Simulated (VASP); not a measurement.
VASP input:

**POSCAR**
```
TiBr2
1
    3.8813800000     0.0000000000     0.0000000000
   -1.9406900000     3.3613740000     0.0000000000
    0.0000000000     0.0000000000     6.4235300000
Ti Br
1 2
Direct
  0.0000000000   0.0000000000   0.0000000000
  0.3333330000   0.6666670000   0.2348800000
  0.6666670000   0.3333330000   0.7651200000
```

### KPOINTS
```
Automatic mesh
0
Gamma
7 7 4
0 0 0
```

**INCAR**
```
SYSTEM = TiBr2
PREC = Accurate
ENCUT = 400
EDIFF = 1E-6
NELM = 100
ALGO = Normal
LREAL = .FALSE.
LASPH = .TRUE.
ISMEAR = 1
SIGMA = 0.1
GGA = PE
LMAXMIX = 4
ISPIN = 2
LORBIT = 10
LWAVE = .FALSE.
LCHARG = .FALSE.
ISIF = 2
ICHARG = 11
```

POTCAR, in this order: Ti_sv Br (PBE.64 set). Program: vasp_std. The INCAR's line for the spin-polarised start is left out here.

The resulting files:

### standard output
```
 POSCAR found type information on POSCAR TiBr
 POSCAR found :  2 types and       3 ions
 Reading from existing POTCAR
 Reading from existing POTCAR
 LDA part: xc-table for (Slater+PW92), standard interpolation
 WARNING: stress and forces are not correct
 POSCAR, INCAR and KPOINTS ok, starting setup
 WAVECAR not read
 WARNING: CHGCAR is incomplete

 -----------------------------------------------------------------------------
|                                                                             |
|     EEEEEEE  RRRRRR   RRRRRR   OOOOOOO  RRRRRR      ###     ###     ###     |
|     E        R     R  R     R  O     O  R     R     ###     ###     ###     |
|     E        R     R  R     R  O     O  R     R     ###     ###     ###     |
|     EEEEE    RRRRRR   RRRRRR   O     O  RRRRRR       #       #       #      |
|     E        R   R    R   R    O     O  R   R                               |
|     E        R    R   R    R   O     O  R    R      ###     ###     ###     |
|     EEEEEEE  R     R  R     R  OOOOOOO  R     R     ###     ###     ###     |
|                                                                             |
|     ICHARG>10                                                               |
|                                                                             |
|       ---->  I REFUSE TO CONTINUE WITH THIS SICK JOB ... BYE!!! <----       |
|                                                                             |
 -----------------------------------------------------------------------------
```

Task: Read the log: what went wrong, and how is it fixed?

Result: The cause: ICHARG = 11 asks for a fixed density, but there is no CHGCAR. VASP stops with an error: ERROR: charge density could not be read from file CHGCAR for ICHARG>10 ----> I REFUSE TO CONTINUE WITH THIS SICK JOB ... BYE!!! <---- To mend it, run self-consistently first and keep its CHGCAR, or remove ICHARG. The plain static run on this cell (PBE GGA, plane waves, VASP's PBE PAW potentials (set 64)) converges, and its OSZICAR ends with
```
   1 F= -.14261387E+02 E0= -.14261798E+02  d E =0.123351E-02  mag=     2.0000
```

The structure comes from a computed database's TiBr2 entry (P-3m1); how it stands against other phases isn't given here. The cell was not relaxed at this level.
